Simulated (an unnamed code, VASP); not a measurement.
## CsIrF6 in VASP and in the unnamed code

The input INCAR:

```
SYSTEM = CsIrF6
  PREC = Accurate
  ENCUT = 520
  EDIFF = 1E-6
  ISMEAR = 1
  SIGMA = 0.0656
  LREAL = .FALSE.
  LASPH = .TRUE.
  NELM = 100
  ALGO = Normal
  ISIF = 2
  LWAVE = .FALSE.
  LCHARG = .FALSE.
  GGA = PE
  NBANDS = 40
```

KPOINTS

```
Automatic mesh
0
G
  4 4 4
  0 0 0
```

Contents of POSCAR:

```
CsIrF6
1.0
    3.9934190000      2.3056060000      2.7595730000
   -3.9934190000      2.3056060000      2.7595730000
    0.0000000000     -4.6112010000      2.7595730000
F Ir Cs
6 1 1
Direct
    0.1926000000      0.9201000000      0.2905000000
    0.2905000000      0.1926000000      0.9201000000
    0.9201000000      0.2905000000      0.1926000000
    0.8074000000      0.0799000000      0.7095000000
    0.7095000000      0.8074000000      0.0799000000
    0.0799000000      0.7095000000      0.8074000000
    0.0000000000      0.0000000000      0.0000000000
    0.5000000000      0.5000000000      0.5000000000
```

Input for the unnamed code:

```yaml
crystal:
  lattice:
    - [3.993419, 2.305606, 2.759573]
    - [-3.993419, 2.305606, 2.759573]
    - [0.0, -4.611201, 2.759573]
  atoms:
    - { symbol: F, position: [0.1926, 0.9201, 0.2905] }
    - { symbol: F, position: [0.2905, 0.1926, 0.9201] }
    - { symbol: F, position: [0.9201, 0.2905, 0.1926] }
    - { symbol: F, position: [0.8074, 0.0799, 0.7095] }
    - { symbol: F, position: [0.7095, 0.8074, 0.0799] }
    - { symbol: F, position: [0.0799, 0.7095, 0.8074] }
    - { symbol: Ir, position: [0.0, 0.0, 0.0] }
    - { symbol: Cs, position: [0.5, 0.5, 0.5] }
  symmetry: { tolerance: 0.0003 }
kpoints:
  mp_grid: { grid: [4, 4, 4], shift: [0, 0, 0] }
magnetization:
  spin_polarized: false
scf:
  occupations: { method: methfessel_paxton, width: 0.0656 }
  initial_density: { chi_scale: 0.3 }
  n_extra_bands: 4
hamiltonian:
  pseudopotentials: { kind: paw }
  xc: pbe
basis:
  ecutwfc: 420
output:
  forces: true
  stress: true
  eigenvalues: true
```

The cell was built by a generator and needn't be a form met in nature.

Alike in both runs: task single point; functional PBE; k mesh 4 × 4 × 4; occupations methfessel-paxton of order 1, width 0.0656 eV; no spin polarisation.

|  | VASP | unnamed code |
| --- | --- | --- |
| version | VASP 6.6.1 | unnamed code |
| potentials or method | VASP PAW PBE potentials, release 64 (F, Ir, Cs_sv) | PAW plane waves |
| plane-wave cutoff (eV) | 520 | 420 |
| valence electrons in the cell | 60 | 68 |

```csv
,VASP,unnamed code,unnamed code less VASP
gap on the k mesh at the Fermi level (eV),none,none,-
pressure (GPa),2.7,1.9,-0.86
largest component of the traceless stress (GPa),0.27,0.19,-0.078
rms of the force components (eV/Å),0.352,0.209,-0.1433
```

Atom by atom the forces differ by 0.143 eV/Å (rms over components). A gap of «none» marks a metal or a gap that the smearing closes. The two sets of potentials don't hold the same shells in valence. The unnamed code warned: «structure_snapped_to_symmetry».

The runs have no spin-orbit coupling, so splittings on Cs, Ir are missing.

Run times:

|  | VASP | unnamed code |
| --- | --- | --- |
| wall time | not given | 13 s |
| run on | 1 core | 1 thread |
| processor | Intel Xeon Platinum 8375C (Ice Lake) | Intel Xeon Platinum 8488C (Sapphire Rapids) |
| launch command | `mpirun -np 1 vasp_std > vasp.out` | `dft run input.yaml --threads 1 --pin off --max-ram 2560MiB --backend cpu --events-out ev --progress --plain --runs-dir out` |

Each time is that of a single run on a shared host, so it is rough. A run may also have computed things that aren't shown. The unnamed code was a development build.
